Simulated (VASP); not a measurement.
# 1 units of SrTiO3 (001), TiO2 faces on Al(100): relaxation and electronic structure, part 2 of 3

How does 1 units of SrTiO3 (001), TiO2 faces on Al(100) behave as a surface?

VASP 6.6.1; PBE with D3(BJ), no spin polarisation; plane waves and PAW (Al, Ti, O, Sr_sv).

So far. Step 2 (Surface relaxation): The run ended after 16 ionic steps, 0.212 eV below its first step, once the forces on the free atoms met EDIFFG = -0.03.

**3. Vacuum level and density of states**

A static run writes the electrostatic potential without exchange and correlation (LVHAR), which is flat in the vacuum and gives the level to count from. The dipole correction cancels the field that unlike faces would set up across the vacuum.

File INCAR:

```
SYSTEM = SrTi2Al8O5
PREC = Normal
ENCUT = 400
EDIFF = 1E-06
NELM = 120
ISMEAR = -1
SIGMA = 0.1
LREAL = Auto
ALGO = Fast
GGA = PE
IVDW = 12
NBANDS = 72
LORBIT = 11
LWAVE = .FALSE.
LCHARG = .TRUE.
IDIPOL = 3
LDIPOL = .TRUE.
DIPOL = 0.5 0.5 0.519
LVHAR = .TRUE.
LVACPOTAV = .TRUE.
LELF = .TRUE.
NEDOS = 1500
```

File POSCAR:

```
SrTi2Al8O5
1.0
    3.9050000000      0.0000000000      0.0000000000
    0.0000000000      3.9050000000      0.0000000000
    0.0000000000      0.0000000000     30.1598006161
Al Ti O Sr
8 2 5 1
Direct
    0.0000000000      0.5000000000      0.2986363198
    0.5000000000      0.0000000000      0.2985039020
    0.0000000000      0.0000000000      0.3678352357
    0.5000000000      0.5000000000      0.3678352357
    0.0000000000      0.5000000000      0.4388892988
    0.5000000000      0.0000000000      0.4351664117
    0.0000000000      0.0000000000      0.5053467476
    0.5000000000      0.5000000000      0.5053467476
    0.5000000000      0.0000000000      0.5721567622
    0.5000000000      0.0000000000      0.6998067011
    0.0000000000      0.0000000000      0.5691729998
    0.5000000000      0.5000000000      0.5691729998
    0.5000000000      0.0000000000      0.6370670212
    0.0000000000      0.0000000000      0.7018317874
    0.5000000000      0.5000000000      0.7018317874
    0.0000000000      0.5000000000      0.6430467464
```

File KPOINTS:

```
Automatic mesh
0
Gamma
10 10 1
0 0 0
```

PAW data sets: Al, Ti, O and Sr_sv (PBE family, release 64).

The run is started by

```sh
mpirun -np 4 vasp_std
```

Log:

```text
[banner, memory and clock lines left out]
running    4 mpi-ranks, on    1 nodes
 distrk:  each k-point on    4 cores,    1 groups
 distr:  one band on    1 cores,    4 groups

 POSCAR found type information on POSCAR AlTiO Sr
 POSCAR found :  4 types and      16 ions
 LDA part: xc-table for (Slater+PW92), standard interpolation
 POSCAR, INCAR and KPOINTS ok, starting setup
 FFT: planning ... GRIDC
 FFT: planning ... GRID_SOFT
 FFT: planning ... GRID
 WAVECAR not read
 entering main loop
       N       E                     dE             d eps       ncg     rms          rms(c)
DAV:   1     0.448031871047E+03    0.44803E+03   -0.23396E+04  3056   0.667E+02
DAV:   2    -0.341395418163E+02   -0.48217E+03   -0.44388E+03  3552   0.183E+02
DAV:   3    -0.111202080895E+03   -0.77063E+02   -0.75597E+02  4048   0.789E+01
DAV:   4    -0.113466362192E+03   -0.22643E+01   -0.22516E+01  4120   0.140E+01
DAV:   5    -0.113587294706E+03   -0.12093E+00   -0.12082E+00  4840   0.243E+00    0.431E+01
RMM:   6    -0.983547610698E+02    0.15233E+02   -0.57549E+01  3828   0.198E+01    0.204E+01
RMM:   7    -0.196403015402E+03   -0.98048E+02   -0.12679E+01  4235   0.667E+00    0.534E+01
RMM:   8    -0.100209670193E+03    0.96193E+02   -0.61633E+00  3619   0.550E+00    0.217E+01
RMM:   9    -0.994239621956E+02    0.78571E+00   -0.25699E+00  3911   0.371E+00    0.103E+01
RMM:  10    -0.975370681371E+02    0.18869E+01   -0.22460E+00  3983   0.364E+00    0.124E+01
RMM:  11    -0.970219888900E+02    0.51508E+00   -0.10608E+00  3849   0.261E+00    0.933E+00
RMM:  12    -0.952231471710E+02    0.17988E+01   -0.20918E-01  3757   0.121E+00    0.660E+00
RMM:  13    -0.945248925138E+02    0.69825E+00   -0.99701E-02  3931   0.802E-01    0.499E+00
RMM:  14    -0.943329799094E+02    0.19191E+00   -0.48864E-02  4263   0.450E-01    0.437E+00
RMM:  15    -0.941859103068E+02    0.14707E+00   -0.21151E-02  4339   0.329E-01    0.386E+00
RMM:  16    -0.938260463601E+02    0.35986E+00   -0.19421E-01  4739   0.975E-01    0.165E+00
RMM:  17    -0.937678538716E+02    0.58192E-01   -0.65633E-02  4502   0.585E-01    0.513E-01
RMM:  18    -0.937550727087E+02    0.12781E-01   -0.94356E-03  4231   0.238E-01    0.302E-01
RMM:  19    -0.937713099164E+02   -0.16237E-01   -0.23151E-02  4466   0.347E-01    0.805E-01
RMM:  20    -0.937567869913E+02    0.14523E-01   -0.53719E-03  4003   0.199E-01    0.289E-01
RMM:  21    -0.937544699589E+02    0.23170E-02   -0.36483E-03  4173   0.129E-01    0.651E-02
RMM:  22    -0.937561232609E+02   -0.16533E-02   -0.23989E-03  4278   0.105E-01    0.234E-01
RMM:  23    -0.937556903817E+02    0.43288E-03   -0.11140E-03  4085   0.918E-02    0.418E-02
RMM:  24    -0.937559438466E+02   -0.25346E-03   -0.12203E-04  4408   0.305E-02    0.455E-02
RMM:  25    -0.937560584771E+02   -0.11463E-03   -0.21740E-04  4244   0.338E-02    0.432E-02
RMM:  26    -0.937561215636E+02   -0.63086E-04   -0.50916E-05  4537   0.176E-02    0.148E-02
RMM:  27    -0.937561511981E+02   -0.29635E-04   -0.20293E-05  4487   0.869E-03    0.686E-03
RMM:  28    -0.937561823367E+02   -0.31139E-04   -0.12239E-05  4387   0.730E-03    0.104E-02
RMM:  29    -0.937561961927E+02   -0.13856E-04   -0.63005E-06  4078   0.473E-03    0.621E-03
RMM:  30    -0.937562193359E+02   -0.23143E-04   -0.43826E-06  3733   0.352E-03    0.606E-03
RMM:  31    -0.937562280494E+02   -0.87134E-05   -0.26324E-06  3510   0.259E-03    0.537E-03
RMM:  32    -0.937562340894E+02   -0.60400E-05   -0.21667E-06  3572   0.241E-03    0.274E-03
WARNING in EDDRMM: call to ZHEGV failed, returncode =   6  3      8
RMM:  33    -0.937562348538E+02   -0.76442E-06   -0.12134E-06  3103   0.168E-03
|                                                                             |
|           W    W    AA    RRRRR   N    N  II  N    N   GGGG   !!!           |
|           W    W   A  A   R    R  NN   N  II  NN   N  G    G  !!!           |
|           W    W  A    A  R    R  N N  N  II  N N  N  G       !!!           |
|           W WW W  AAAAAA  RRRRR   N  N N  II  N  N N  G  GGG   !            |
|           WW  WW  A    A  R   R   N   NN  II  N   NN  G    G                |
|           W    W  A    A  R    R  N    N  II  N    N   GGGG   !!!           |
|                                                                             |
|     Did not find any points to average over, which means that no vacuum     |
|     field-free region was found. Please increase the size of  your cell     |
|     in the dimension of the dipole correction to obtain accurate            |
|     workfunction values.                                                    |
|                                                                             |

   1 F= -.97826096E+02 E0= -.97746224E+02  d E =-.159744E+00
```

The job ended after 3.3 min (4 MPI ranks of AMD EPYC 7R43, shared host; peak memory 0.75 GiB; 13 min of CPU time).

OUTCAR, selected parts (step 3):

```text
 Found     21 irreducible k-points:

   k-points           NKPTS =     21   k-points in BZ     NKDIM =     21   number of bands    NBANDS=     72

   NELECT =      72.0000    total number of electrons

 dipolmoment           0.000000      0.000000     -0.034005 electrons x Angstroem

 E-fermi :   1.0143

 k-point     1 :       0.0000    0.0000    0.0000
  band No.  band energies     occupation
    ...
     34       0.3206      1.99806
     35       0.3759      1.99663
     36       0.8732      1.60789
     37       0.8732      1.60789
     38       1.0538      0.80523
     39       1.2791      0.13228
     40       1.2900      0.11939
     41       1.7686      0.00106
     42       1.8341      0.00055
     43       1.8341      0.00055
    ...

 k-point     2 :       0.1000    0.0000    0.0000
  band No.  band energies     occupation
    ...
     32      -0.2065      1.99999
     33      -0.0575      1.99996
     34       0.4024      1.99561
     35       0.6062      1.96677
     36       0.9013      1.51172
     37       1.2499      0.17318
     38       1.2575      0.16152
     39       1.5186      0.01283
     40       1.6041      0.00548
     41       1.7930      0.00083
    ...

 Edisp (eV)   -4.06986

  Total      -0.59529    -0.59529    -3.09754     0.00000     0.00000     0.00000
  in kB      -2.07382    -2.07382   -10.79087     0.00000     0.00000     0.00000
  external pressure =       -4.98 kB  Pullay stress =        0.00 kB

 POSITION                                       TOTAL-FORCE (eV/Angst)
 -----------------------------------------------------------------------------------
      0.00000      1.95250      9.00681         0.000000      0.000000      0.008087
      1.95250      0.00000      9.00282         0.000000      0.000000      0.004563
      0.00000      0.00000     11.09384         0.000000      0.000000     -0.000214
      1.95250      1.95250     11.09384         0.000000      0.000000     -0.000214
      0.00000      1.95250     13.23681         0.000000      0.000000     -0.005328
      1.95250      0.00000     13.12453         0.000000      0.000000     -0.006271
      0.00000      0.00000     15.24116         0.000000      0.000000     -0.006246
      1.95250      1.95250     15.24116         0.000000      0.000000     -0.006246
      1.95250      0.00000     17.25613         0.000000      0.000000      0.008315
      1.95250      0.00000     21.10603         0.000000      0.000000     -0.020068
      0.00000      0.00000     17.16614         0.000000      0.000000     -0.001561
      1.95250      1.95250     17.16614         0.000000      0.000000     -0.001561
      1.95250      0.00000     19.21381         0.000000      0.000000     -0.010317
      0.00000      0.00000     21.16711         0.000000      0.000000      0.012596
      1.95250      1.95250     21.16711         0.000000      0.000000      0.012596
      0.00000      1.95250     19.39416         0.000000      0.000000      0.011870
 -----------------------------------------------------------------------------------
    total drift:                                0.000000      0.000000     -0.004684

  FREE ENERGIE OF THE ION-ELECTRON SYSTEM (eV)
  ---------------------------------------------------
  free  energy   TOTEN  =       -97.8260963893 eV

  energy  without entropy=      -97.6663522439  energy(sigma->0) =      -97.74622432

 vacuum level on the upper side and lower side of the slab         4.942         5.341

 total charge
# of ion       s       p       d       tot
------------------------------------------
    1        0.465   0.315   0.000   0.780
    2        0.467   0.310   0.000   0.778
    3        0.427   0.356   0.000   0.783
    4        0.427   0.356   0.000   0.783
    5        0.426   0.347   0.000   0.773
    6        0.445   0.341   0.000   0.786
    7        0.411   0.377   0.000   0.788
    8        0.411   0.377   0.000   0.788
    9        0.546   0.998   2.775   4.318
   10        0.537   0.974   2.665   4.176
   11        1.596   3.510   0.000   5.106
   12        1.596   3.510   0.000   5.106
   13        1.592   3.486   0.000   5.078
   14        1.594   3.458   0.000   5.052
   15        1.594   3.458   0.000   5.052
   16        1.999   5.786   0.214   7.999
--------------------------------------------------
tot         14.537  27.956   5.653  48.146

[... 7 parts as in an earlier step ...]

[... 6 further parts left out ...]
```

This step gave:

```
electronic cycles                          : 33
DOS at the Fermi level                     : 4.794 states/eV/cell
dipole moment                              : 0, 0, -0.03401 e·Å
vacuum levels                              : 4.947, 5.351 eV
work functions of the upper and lower face : 3.933, 4.337 eV
```

The density of states has structure finer than the step of the table below, so its rows give means over 0.5 eV, whole bins alone (the curve runs from -12.0 to 7.88 eV). Peaks (eV: height): total -5.77: 10.8, -2.92: 11.0, 1.99: 10.9, 6.71: 12.7; Al s -7.54: 0.514, -5.97: 0.447, 2.97: 0.428, 4.15: 0.435; Al p 4.15: 0.842, 5.13: 0.828, 6.12: 0.889, 7.10: 0.853; Ti s -6.85: 0.296, -5.87: 0.566, 4.05: 0.0729; Ti p -5.57: 0.705, 2.48: 0.240.

Means over bins of 0.098 eV. Table of density of states by energy, zero at the Fermi level; means over each step; 7 of 9 lines; values in states/eV/cell:

| energy (eV) | total | Al s | Al p | Ti s | Ti p | Ti d | O s |
| --- | --- | --- | --- | --- | --- | --- | --- |
| -11.5 | 0.00637 | 0.00163 | 6.6e-6 | 0 | 2.2e-6 | 0 | 2.2e-6 |
| -11.0 | 0.254 | 0.0676 | 0.00225 | 3.1e-6 | 3.5e-4 | 4.2e-4 | 5.3e-4 |
| -10.5 | 0.630 | 0.164 | 0.00944 | 9.3e-5 | 8.8e-4 | 0.00125 | 0.00130 |
| -10.0 | 0.761 | 0.190 | 0.0188 | 2.0e-4 | 0.00150 | 0.00211 | 0.00198 |
| -9.5 | 1.25 | 0.299 | 0.0393 | 5.8e-4 | 0.00456 | 0.00630 | 0.00502 |
| -9.0 | 1.31 | 0.302 | 0.0503 | 0.00108 | 0.00571 | 0.00921 | 0.00598 |
| -8.5 | 1.52 | 0.328 | 0.0724 | 0.00282 | 0.00659 | 0.0158 | 0.00715 |
| -8.0 | 1.70 | 0.330 | 0.0851 | 0.00801 | 0.0129 | 0.0347 | 0.0106 |
| -7.5 | 3.12 | 0.472 | 0.151 | 0.0786 | 0.0320 | 0.160 | 0.0204 |
| -7.0 | 4.79 | 0.415 | 0.173 | 0.249 | 0.0653 | 0.572 | 0.0199 |
| -6.5 | 5.60 | 0.348 | 0.183 | 0.212 | 0.149 | 0.785 | 0.0139 |
| -6.0 | 9.20 | 0.409 | 0.274 | 0.431 | 0.469 | 1.49 | 0.0187 |
| -5.5 | 9.86 | 0.323 | 0.240 | 0.275 | 0.655 | 1.74 | 0.0195 |
| -5.0 | 9.66 | 0.338 | 0.273 | 0.130 | 0.415 | 1.24 | 0.0274 |
| -4.5 | 8.38 | 0.323 | 0.328 | 0.0638 | 0.370 | 0.841 | 0.0228 |
| -4.0 | 6.47 | 0.236 | 0.310 | 0.0384 | 0.312 | 0.531 | 0.0173 |
| -3.5 | 7.81 | 0.331 | 0.375 | 0.0297 | 0.262 | 0.326 | 0.0182 |
| -3.0 | 10.4 | 0.351 | 0.408 | 0.0305 | 0.220 | 0.354 | 0.0202 |
| -2.5 | 6.24 | 0.309 | 0.380 | 0.00692 | 0.0878 | 0.177 | 0.0113 |
| -2.0 | 4.63 | 0.283 | 0.424 | 0.00302 | 0.0531 | 0.0995 | 0.00676 |
| -1.5 | 3.84 | 0.351 | 0.421 | 0.00415 | 0.0262 | 0.0824 | 0.00478 |
| -1.0 | 3.94 | 0.316 | 0.512 | 0.0117 | 0.0438 | 0.212 | 0.00939 |
| -0.5 | 4.40 | 0.310 | 0.530 | 0.00987 | 0.0460 | 0.584 | 0.00759 |
| 0.0 | 4.92 | 0.246 | 0.506 | 0.0122 | 0.0407 | 1.35 | 0.00836 |
| 0.5 | 5.67 | 0.277 | 0.411 | 0.0125 | 0.0307 | 2.21 | 0.00950 |
| 1.0 | 9.17 | 0.323 | 0.565 | 0.0194 | 0.0578 | 4.13 | 0.0181 |
| 1.5 | 10.4 | 0.292 | 0.457 | 0.0363 | 0.0762 | 5.56 | 0.0336 |
| 2.0 | 10.7 | 0.323 | 0.532 | 0.0495 | 0.108 | 5.33 | 0.0461 |
| 2.5 | 7.91 | 0.333 | 0.560 | 0.0434 | 0.217 | 2.80 | 0.0495 |
| 3.0 | 6.43 | 0.393 | 0.587 | 0.0239 | 0.169 | 1.62 | 0.0754 |
| 3.5 | 6.02 | 0.283 | 0.603 | 0.0397 | 0.117 | 1.33 | 0.0818 |
| 4.0 | 7.78 | 0.363 | 0.741 | 0.0685 | 0.149 | 1.50 | 0.101 |
| 4.5 | 8.60 | 0.317 | 0.744 | 0.0434 | 0.141 | 1.29 | 0.103 |
| 5.0 | 9.55 | 0.305 | 0.796 | 0.0256 | 0.129 | 1.07 | 0.110 |
| 5.5 | 10.8 | 0.244 | 0.720 | 0.0214 | 0.128 | 0.951 | 0.155 |
| 6.0 | 11.5 | 0.258 | 0.817 | 0.0155 | 0.0951 | 0.750 | 0.129 |
| 6.5 | 12.3 | 0.259 | 0.714 | 0.0128 | 0.0760 | 0.541 | 0.0891 |
| 7.0 | 10.2 | 0.224 | 0.766 | 0.0157 | 0.0640 | 0.276 | 0.0432 |
| 7.5 | 5.45 | 0.143 | 0.564 | 0.0106 | 0.0480 | 0.101 | 0.0250 |

The planar average of the electrostatic potential oscillates, so the rows of the table below give means over windows of 2.11 Å about each position, cut where the curve ends. Its maxima inside the range that stand out by 2 % of the span (Å: eV): 10.1: -1.80, 12.2: -1.83, 14.2: -2.09, 16.4: -1.43, 18.2: -0.770, 20.4: -2.39. Its minima: 9.0: -16.3, 11.1: -16.5, 13.2: -16.4, 15.3: -16.5, 17.2: -9.35, 19.3: -8.09, 21.1: -8.72.

Zero at the Fermi level. Table of planar average of the electrostatic potential by height; means over each step:

| height (Å) | planar average of the electrostatic potential (eV) |
| --- | --- |
| 1.05 | 4.24 |
| 3.17 | 4.34 |
| 5.28 | 4.33 |
| 7.39 | 2.22 |
| 9.50 | -8.20 |
| 11.61 | -8.33 |
| 13.72 | -8.45 |
| 15.83 | -8.11 |
| 17.94 | -4.38 |
| 20.05 | -5.32 |
| 22.16 | 0.219 |
| 24.27 | 3.92 |
| 26.38 | 3.93 |
| 28.49 | 3.93 |

Density of states in the PAW spheres, an atom over height of the layer and energy from the Fermi level.

Ten even steps from '_' (0.00 states/eV) to '@' (1.69 states/eV), each cell a mean:
```
____________##____==__
____________++____::__
____________--________
____________..________
____________..________
____________________..
____________________--
____________________==
__________::__==__..##
__________--__++__::%%
__________==....__::==
__________::..____----
__________--..::__==--
__________--::##__**==
__________----##__##==
__________++####__%%--
__________==%%@@__%%::
__________++**--__..__
__________++**________
__________--==________
__________....________
______________________
```
Columns: height of the layer (Å) from 9 to 21.2 (not evenly spaced); rows upwards: energy from the Fermi level (eV) from -7.9 to 0.5.

Valence density in the ca plane at fractional y = 0.000, with atoms of Al and Ti and O within 0.2 Å of it. It is the smooth field of the valence electrons, not physical close to the nuclei.

Values in e/Å³, 6 rows by 16 columns, each cell a mean:
```
0.2 0.2 0.2 0.2 0.2 1.7 2.3 0.1 0.1 1.6 2.3 0.1 0.0 0.0 0.0 0.0
0.2 0.2 0.2 0.2 0.2 0.3 0.4 0.4 0.5 0.3 0.4 0.0 0.0 0.0 0.0 0.0
0.2 0.1 0.1 0.2 0.2 0.5 0.7 2.0 3.6 0.5 0.6 0.0 0.0 0.0 0.0 0.0
0.2 0.2 0.1 0.2 0.2 0.4 0.6 1.4 2.5 0.4 0.5 0.0 0.0 0.0 0.0 0.0
0.2 0.2 0.2 0.2 0.2 0.5 0.6 0.2 0.2 0.5 0.6 0.0 0.0 0.0 0.0 0.0
0.1 0.2 0.1 0.2 0.1 2.3 3.3 0.1 0.1 2.2 3.3 0.1 0.0 0.0 0.0 0.0
```
Columns run along c (16.0 Å, from fractional 0.37 to 0.91 of the cell), rows up along a (3.9 Å). Atoms in or near the plane, at fractional coordinates: Al at (0.44, 0.50), Al at (0.51, 0.00), Ti at (0.57, 0.50), Ti at (0.70, 0.50), O at (0.57, 0.00), O at (0.64, 0.50), O at (0.70, 0.00).

Electrostatic potential energy in the ca plane at fractional y = 0.000, with atoms of Al and Ti and O within 0.2 Å of it. With pseudopotentials it is smooth inside the atoms' cores, unlike the true potential.

Ten even steps from '0' (-74 eV) to '9' (5 eV), each cell a mean:
```
99999851037999999720168633799999997337999999
99999986578999999875689988999999999889999999
98788998899988889998899888899999998888999999
74247999999852368999998877889756888778899999
60006899999720048999998877788433787777899999
62016899999830058999998877788534887778899999
86568999999875689999998888889988988888899999
99899988789998899987889888899999999889999999
99999873258999999852378855899999998558999999
99999840017999999710058523699999996336999999
```
Columns run along c (16.0 Å, from fractional 0.27 to 0.80 of the cell; values clipped at the 3rd and 97th percentile), rows up along a (3.9 Å). Atoms in or near the plane, at fractional coordinates: Al at (0.30, 0.50), Al at (0.37, 0.00), Al at (0.44, 0.50), Al at (0.51, 0.00), Ti at (0.57, 0.50), Ti at (0.70, 0.50), O at (0.57, 0.00), O at (0.64, 0.50), O at (0.70, 0.00).

ELF in the ca plane at fractional y = 0.000, with atoms of Al and Ti and O within 0.2 Å of it. It is the smooth field of the valence electrons, not physical close to the nuclei.

Ten even steps from '0' (0.00) to '9' (0.82), each cell a mean:
```
33334552014643345520026988982000169889864000
56655665457765556654444699841122137999752200
88766666667766666566763234212687412343210000
97324654445652245445663100016999930000000000
84002543334520014323553000017967960000000000
85113543345631024434553000017988950000000000
98656665556764466556763111004899720111000000
77766676567766666666653467621354214777531100
44444663136654445642235899961000148999853410
22233541004543235520027976983000169769966000
```
Columns run along c (16.0 Å, from fractional 0.27 to 0.80 of the cell), rows up along a (3.9 Å). Atoms in or near the plane, at fractional coordinates: Al at (0.30, 0.50), Al at (0.37, 0.00), Al at (0.44, 0.50), Al at (0.51, 0.00), Ti at (0.57, 0.50), Ti at (0.70, 0.50), O at (0.57, 0.00), O at (0.64, 0.50), O at (0.70, 0.00).

The density of states holds every band computed, so its fall toward the upper end of the range is no gap.

The map of layer states is cut here 0.5 eV above the Fermi level, so it leaves out the states above that.

The vacuum level lies 3.93 eV above the Fermi level at the upper face; the two faces differ by 0.40 eV, the step that the slab's dipole of -0.034 e·Å makes.

VASP counts the dipole in electrons times Å, so a positive number points the physical dipole along −c.

The program found no field-free point at its default tolerance, and its printed vacuum level lies off the flat part of the planar average, by -0.01 eV at the upper face; the levels here are read from the flat part.

On this mesh the fine structure of the density of states is sampling noise, and high empty states may be cut by the number of bands.

(Continued in part 3 of 3.)

[Lines on the potential files, build, host, timing and source positions are cut from VASP's logs without a mark.]

[Logs are printed without paths, hosts, clocks, repeated set-up lines and the standing remarks that a program may print on its own settings, such as how far it seeks lower states.]

[Hosts, paths, dates, database ids (printed as entryN), source tags and the programs' standing remarks are cut or masked in the printed files.]

[In band tables of VASP the shares of atoms and orbitals are scaled to a sum of 1 inside the atoms' spheres.]

[Runs that stopped without an error message from VASP are left out.]
